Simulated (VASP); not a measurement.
These are PBE GGA with D3 dispersion (zero damping), VASP's PBE PAW potentials (set 64) (plane waves; VASP) values and carry that method's errors.

A VASP calculation is set up with these files.

INCAR:
```
ALGO = Normal
EDIFF = 1E-7
ENCUT = 520
GGA = PE
ICHARG = 11
ISMEAR = 0
IVDW = 11
LASPH = .TRUE.
LCHARG = .FALSE.
LMAXMIX = 4
LORBIT = 11
LREAL = .FALSE.
LWAVE = .FALSE.
NELM = 100
PREC = Accurate
SIGMA = 0.05
SYSTEM = Li2Se
```

File KPOINTS:
```
k-points along high-symmetry lines
15
Line-mode
Reciprocal
  0.000000   0.000000   0.000000 ! GAMMA
  0.500000   0.000000   0.500000 ! X

  0.500000   0.000000   0.500000 ! X
  0.625000   0.250000   0.625000 ! U

  0.375000   0.375000   0.750000 ! K
  0.000000   0.000000   0.000000 ! GAMMA

  0.000000   0.000000   0.000000 ! GAMMA
  0.500000   0.500000   0.500000 ! L

  0.500000   0.500000   0.500000 ! L
  0.500000   0.250000   0.750000 ! W

  0.500000   0.250000   0.750000 ! W
  0.500000   0.000000   0.500000 ! X
```

**POSCAR**
```
Li2Se
1
    0.0000000000     2.9422902346     2.9422902346
    2.9422902346     0.0000000000     2.9422902346
    2.9422902346     2.9422902346     0.0000000000
Li Se
2 1
Direct
  0.2500000000   0.2500000000   0.2500000000
  0.7500000000   0.7500000000   0.7500000000
  0.0000000000   0.0000000000   0.0000000000
```

POTCAR, in this order: Li_sv Se (PBE.64 set). Program: vasp_std. Read from the step before: CHGCAR.

The run wrote:

### OSZICAR
```
       N       E                     dE             d eps       ncg     rms          rms(c)
DAV:   1     0.375505222278E+02    0.37551E+02   -0.57727E+03  1800   0.118E+03
DAV:   2    -0.492082849794E+01   -0.42471E+02   -0.40427E+02  2286   0.189E+02
DAV:   3    -0.101983403357E+02   -0.52775E+01   -0.52641E+01  3176   0.532E+01
DAV:   4    -0.104331574493E+02   -0.23482E+00   -0.23472E+00  2544   0.111E+01
DAV:   5    -0.104365374673E+02   -0.33800E-02   -0.33795E-02  2694   0.137E+00
DAV:   6    -0.104365881328E+02   -0.50665E-04   -0.50665E-04  2562   0.141E-01
DAV:   7    -0.104365892675E+02   -0.11347E-05   -0.11347E-05  2806   0.173E-02
DAV:   8    -0.104365893070E+02   -0.39470E-07   -0.39496E-07  2556   0.199E-03
   1 F= -.11035866E+02 E0= -.11035866E+02  d E =-.450382E-12
```

OUTCAR:
```
 val. band max:        1.3536788869   @ k =   0.0000   0.0000   0.0000

 cond. band min:       4.2734478755   @ k =   0.5000   0.0000   0.5000



 k-point     1 :       0.0000    0.0000    0.0000
  band No.  band energies     occupation
      1     -43.2731      2.00000
      2     -43.2424      2.00000
      3     -10.2010      2.00000
      4       1.3537      2.00000
      5       1.3537      2.00000
      6       1.3537      2.00000
      7       5.0073      0.00000
      8       6.9994      0.00000
      9       6.9994      0.00000
     10       6.9994      0.00000

 k-point     2 :       0.0357    0.0000    0.0357
  band No.  band energies     occupation
      1     -43.2731      2.00000
      2     -43.2425      2.00000
      3     -10.1950      2.00000
      4       1.2942      2.00000
      5       1.3251      2.00000
      6       1.3251      2.00000
      7       5.0787      0.00000
      8       7.0077      0.00000
      9       7.0481      0.00000
     10       7.0481      0.00000

 k-point     3 :       0.0714    0.0000    0.0714
  band No.  band energies     occupation
      1     -43.2727      2.00000
      2     -43.2429      2.00000
      3     -10.1769      2.00000
      4       1.1316      2.00000
      5       1.2433      2.00000
      6       1.2433      2.00000
      7       5.2718      0.00000
      8       7.0324      0.00000
      9       7.1904      0.00000
     10       7.1904      0.00000

 k-point     4 :       0.1071    0.0000    0.1071
  band No.  band energies     occupation
      1     -43.2720      2.00000
      2     -43.2434      2.00000
      3     -10.1476      2.00000
      4       0.9004      2.00000
      5       1.1183      2.00000
      6       1.1183      2.00000
      7       5.5300      0.00000
      8       7.0724      0.00000
      9       7.4155      0.00000
     10       7.4155      0.00000

 k-point     5 :       0.1429    0.0000    0.1429
  band No.  band energies     occupation
...
```

The density is held fixed in this step, so its total energy and stress have no physical meaning.

The compound is Li2Se in the antifluorite structure. It was relaxed first, which changed the volume by -6 %.
